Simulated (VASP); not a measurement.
These are r2SCAN meta-GGA, VASP's PBE PAW potentials (set 64) (plane waves; VASP) values and carry that method's errors. For the first row: Settings: 400 eV cut-off, 11×11×7 Γ-centred mesh, tetrahedra with Blöchl corrections, potentials Fe Si.

| system | energy (eV/atom) |
|---|---|
| Fe₃Si (space group P4/mmm) | -13.1058 |
| Fe (bcc) | -14.3578 |
| Si (diamond) | -8.7749 |

The references are the elements' solids at the same level; no temperature or zero-point terms are added. The run has a spin-polarised start. The P4/mmm cell is a hypothetical tetragonal ordering of Fe₃Si, not the cubic D0₃ phase that the real compound adopts.

### Question
What is the formation energy per atom of Fe3Si in this P4/mmm ordering?

### Answer
The references average (3×(-14.3578) + 1×(-8.7749))/4 = -12.9621 eV, so the formation energy is -13.1058 − (-12.9621) = -0.144 eV/atom.
